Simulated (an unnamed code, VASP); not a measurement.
# ZrS2: VASP beside the unnamed code, part 2 of 2

Aim: how closely do two programs agree when they are given the same cell, functional and k mesh? Of the first pair: The structure shown is the start of the unnamed-code relaxation below; VASP solves that cell, so the two are compared at the walk's first step.

VASP 6.6.1 and the unnamed code.

So far: Set-up; the unnamed code: relaxation, r2SCAN with D3(BJ); VASP: single point, r2SCAN with D3(BJ), start cell, pair 1.

### Step 3. VASP: single point, r2SCAN with D3(BJ), start cell, pair 1 (continued)

Level of this step: r2SCAN with D3(BJ); plane waves and PAW (S, Zr_sv) (VASP).

Numbers of over 12 decimals in the logs are rounded to 6 here.

OUTCAR, selected parts (step 3):

```text
ion  position               nearest neighbor table
   1  0.333  0.667  0.000-   3 2.60   3 2.60   3 2.60
   2  0.667  0.333  0.497-   3 2.60   3 2.60   3 2.60
   3  0.000  0.000  0.249-   1 2.60   2 2.60   2 2.60   1 2.60   2 2.60   1 2.60

  LATTYP: Found a hexagonal cell.
 ALAT       =     3.7400000000
 C/A-ratio  =     1.5588235294

 Subroutine GETGRP returns: Found 12 space group operations
 (whereof  6 operations were pure point group operations)

The static configuration has the point symmetry C_3v.
 The point group associated with its full space group is D_3d.

 Found     35 irreducible k-points:

   k-points           NKPTS =     35   k-points in BZ     NKDIM =     35   number of bands    NBANDS=     18

   dimension x,y,z NGX =    28 NGY =   28 NGZ =   40
   dimension x,y,z NGXF=    56 NGYF=   56 NGZF=   80

   ENCUT  =  440.0 eV  32.34 Ry    5.69 a.u.   6.40  6.40  9.97*2*pi/ulx,y,z

   NELECT =      24.0000    total number of electrons

 k-points in reciprocal lattice and weights: Automatic mesh
   0.00000000  0.00000000  0.00000000       0.004
   0.12500000 -0.00000000  0.00000000       0.023
   0.25000000 -0.00000000  0.00000000       0.023
   0.37500000  0.00000000  0.00000000       0.023
   0.50000000 -0.00000000  0.00000000       0.012
   0.12500000  0.12500000  0.00000000       0.023
   0.25000000  0.12500000  0.00000000       0.047
   0.37500000  0.12500000  0.00000000       0.047
   0.25000000  0.25000000  0.00000000       0.023
[...]
0.25000000  0.25000000  0.50000000       0.023
   0.37500000  0.25000000  0.50000000       0.023

 average (electrostatic) potential at core
       1 -89.0760       2 -89.0760       3 -85.3291

 E-fermi :   4.8352

 k-point     1 :       0.0000    0.0000    0.0000
  band No.  band energies     occupation
    ...
      8       1.2394      2.00000
      9       1.2394      2.00000
     10       3.9317      2.00000
     11       3.9317      2.00000
     12       4.2572      2.00000
     13       5.9385      0.00000
     14       5.9385      0.00000
     15       6.8072      0.00000
     16       9.1418      0.00000
     17       9.1418      0.00000
    ...

 k-point     2 :       0.1250   -0.0000    0.0000
  band No.  band energies     occupation
    ...
      8       1.1421      2.00000
      9       1.3289      2.00000
     10       3.0607      2.00000
     11       3.5695      2.00000
     12       4.2002      2.00000
     13       6.0248      0.00000
     14       6.3672      0.00000
     15       6.9472      0.00000
     16       8.8817      0.00000
     17       9.1094      0.00000
    ...

 k-point     3 :       0.2500   -0.0000    0.0000
  band No.  band energies     occupation
    ...
      8       1.0674      2.00000
      9       1.5144      2.00000
     10       1.6428      2.00000
     11       3.0483      2.00000
     12       3.7004      2.00000
     13       5.8534      0.00000
     14       6.9941      0.00000
     15       7.3465      0.00000
     16       9.1854      0.00000
     17       9.2737      0.00000
    ...

 Edisp (eV)   -0.47947

  Total      -2.08467    -2.08467    -1.27513     0.00000     0.00000     0.00000
  in kB     -47.29384   -47.29384   -28.92824     0.00000     0.00000     0.00000
  external pressure =      -41.17 kB  Pullay stress =        0.00 kB

  energy-cutoff  :      440.00
  volume of cell :       70.62
      direct lattice vectors                 reciprocal lattice vectors
     3.740000000  0.000000000  0.000000000     0.267379679  0.154371730  0.000000000
    -1.870000000  3.238935000  0.000000000     0.000000000  0.308743460  0.000000000
     0.000000000  0.000000000  5.830000000     0.000000000  0.000000000  0.171526587

 POSITION                                       TOTAL-FORCE (eV/Angst)
 -----------------------------------------------------------------------------------
     -0.00000      2.15929      0.00000         0.000000     -0.000000      0.461901
      1.87000      1.07964      2.90000        -0.000000      0.000000     -0.461901
      0.00000      0.00000      1.45000         0.000000      0.000000      0.000000
 -----------------------------------------------------------------------------------
    total drift:                                0.000000      0.000000      0.000020

  FREE ENERGIE OF THE ION-ELECTRON SYSTEM (eV)
  ---------------------------------------------------
  free  energy   TOTEN  =       -44.6026814230 eV

  energy  without entropy=      -44.6026814230  energy(sigma->0) =      -44.60268142

 total charge
# of ion       s       p       d       tot
------------------------------------------
    1        1.333   2.428   0.000   3.761
    2        1.333   2.428   0.000   3.761
    3        2.160   6.015   1.331   9.506
--------------------------------------------------
tot          4.826  10.872   1.331  17.029

[... 3 further parts left out ...]
```

The run ends at a pressure of -4.12 GPa, with forces up to 0.46 eV/Å.

### Step 4. Side by side

Known differences besides the potentials themselves: VASP keeps PBE cores, the unnamed code makes them for the functional; fixed occupations in the unnamed code, narrow Gaussian smearing in VASP; the cutoff is 500 eV in the unnamed code and 440 eV in VASP. Total energies have different zeros and are not compared.

Forces (eV/Å; atoms numbered as in POSCAR):

| atom | unnamed code x, y, z | VASP x, y, z |
| --- | --- | --- |
| S1 | 0.000, 0.000, 0.464 | 0.000, 0.000, 0.462 |
| S2 | 0.000, 0.000, -0.464 | 0.000, 0.000, -0.462 |
| Zr3 | 0.000, 0.000, 0.000 | 0.000, 0.000, 0.000 |

The forces differ by 1.1 meV/Å r.m.s., which is 0.5 % of the r.m.s. force of 0.218 eV/Å (both taken over all components).

### Step 5. The unnamed code: relaxation, r2SCAN with D3(BJ)

This run makes the geometry at which the two programs are then compared. The cell compared in this pair holds 70.18 Å³, against 70.62 Å³ for the pair before.

The structure compared here is the end of the unnamed-code relaxation.

This is the run of step 2 again, met here at its other cell.

### Step 6. VASP: single point, r2SCAN with D3(BJ), cell relaxed in part, pair 2

The same cell, functional and mesh now go to VASP, with its own data sets.

The input, INCAR:

```
SYSTEM = ZrS2
PREC = Accurate
ENCUT = 550
EDIFF = 1E-06
NELM = 120
ISMEAR = 0
SIGMA = 0.01
LREAL = .FALSE.
ALGO = Normal
METAGGA = R2SCAN
IVDW = 12
VDW_S6 = 1
VDW_S8 = 0.78981345
VDW_A1 = 0.49484001
VDW_A2 = 5.73083694
LASPH = .TRUE.
NBANDS = 18
LORBIT = 11
LWAVE = .FALSE.
LCHARG = .FALSE.
ISIF = 2
GGA_COMPAT = .FALSE.
EFERMI = MIDGAP
LMIXTAU = .TRUE.
```

The input, POSCAR:

```
ZrS2
1.0
    3.7400000000      0.0000000000      0.0000000000
   -1.8700000000      3.2389350102      0.0000000000
    0.0000000000      0.0000000000      5.7932672610
S Zr
2 1
Direct
    0.3333333333      0.6666666667      0.0056265240
    0.6666666667      0.3333333333      0.4918005772
    0.0000000000      0.0000000000      0.2487135506
```

The input, KPOINTS:

```
Automatic mesh
0
Gamma
8 8 4
0 0 0
```

PAW data sets: S and Zr_sv (PBE family, release 64).

Run with:

```
mpirun -np 1 vasp_std
```

Output:

```text
[banner, memory and clock lines left out]
running    1 mpi-ranks, on    1 nodes
[...]
[... a notice as in an earlier step ...]

 LDA part: xc-table for (None), standard interpolation
 POSCAR, INCAR and KPOINTS ok, starting setup
[...]
entering main loop
       N       E                     dE             d eps       ncg     rms          rms(c)
DAV:   1     0.150326805186E+03    0.15033E+03   -0.12819E+04  1260   0.131E+03
DAV:   2    -0.406739582685E+02   -0.19100E+03   -0.18723E+03  1600   0.312E+02
DAV:   3    -0.539453642989E+02   -0.13271E+02   -0.13203E+02  2226   0.695E+01
DAV:   4    -0.543895719475E+02   -0.44421E+00   -0.44296E+00  1806   0.120E+01
[...]
DAV:  19    -0.441381420350E+02   -0.39987E-05   -0.25104E-06  1282   0.168E-02    0.290E-03
DAV:  20    -0.441381435068E+02   -0.14718E-05   -0.12115E-06   774   0.113E-02    0.213E-03
DAV:  21    -0.441381432166E+02    0.29021E-06   -0.20182E-07   688   0.433E-03
   1 F= -.44620425E+02 E0= -.44620425E+02  d E =0.000000E+00
```

Hardware: 1 MPI rank of Intel Xeon Platinum 8375C at 2.90GHz (Ice Lake), shared host.

OUTCAR, selected parts (step 6):

```text
 Edisp (eV)   -0.48228

  Total      -1.30653    -1.30653    -0.00389     0.00000     0.00000     0.00000
  in kB     -29.82859   -29.82859    -0.08880     0.00000     0.00000     0.00000
  external pressure =      -19.92 kB  Pullay stress =        0.00 kB

 POSITION                                       TOTAL-FORCE (eV/Angst)
 -----------------------------------------------------------------------------------
     -0.00000      2.15929      0.03260         0.000000      0.000000     -0.002424
      1.87000      1.07965      2.84913        -0.000000     -0.000000      0.002424
      0.00000      0.00000      1.44086         0.000000      0.000000      0.000000
 -----------------------------------------------------------------------------------
    total drift:                               -0.000000      0.000000      0.000023

  FREE ENERGIE OF THE ION-ELECTRON SYSTEM (eV)
  ---------------------------------------------------
  free  energy   TOTEN  =       -44.6204251855 eV

  energy  without entropy=      -44.6204251855  energy(sigma->0) =      -44.62042519

[... 1 part as in an earlier step ...]

[... 2 further parts left out ...]
[key lines of the parts left out:]
E-fermi :   4.9233
```

The run ends at a pressure of -1.99 GPa, with forces up to 0.0024 eV/Å.

### Step 7. Differences

What differs besides the data sets and the points named for the pairs above, as far as they apply: the cutoff is 500 eV in the unnamed code and 550 eV in VASP; the unnamed code's pressure holds a Pulay correction, VASP's none. Total energies have different zeros and are not compared.

Both answers:

| quantity | unnamed code | VASP | difference |
| --- | --- | --- | --- |
| pressure (GPa) | -1.96 | -1.99 | +0.04 |
| gap on the k mesh (eV) | 1.263 | 1.264 | -0.001 |

The largest component of a force difference here is 2 meV/Å. A gap on the mesh is an upper bound, since the band edges may lie between its points.

### Step 8. Outcome

```json
{"r.m.s. force difference (single point, r2SCAN with D3(BJ), start cell, pair 1)": "0.48 % of the r.m.s. force", "difference in gap on the k mesh (single point, r2SCAN with D3(BJ), cell relaxed in part, pair 2)": "-0.0010 eV"}
```

In words: The r.m.s. force difference is 0.48 % of the r.m.s. force (single point, r2SCAN with D3(BJ), start cell, pair 1), within the 3 % picked in this series as the mark of a large difference. How closely two codes agree says nothing of how well the functional describes the real material.

[Lines on the potential files, build, host, timing and source positions are cut from VASP's logs without a mark.]

[Logs are printed without paths, hosts, clocks, repeated set-up lines and the standing remarks that a program may print on its own settings, such as how far it seeks lower states.]

[Hosts, paths, dates, database ids (printed as entryN), source tags and the programs' standing remarks are cut or masked in the printed files.]

[VASP runs that did not converge can be left out without a line of their own.]
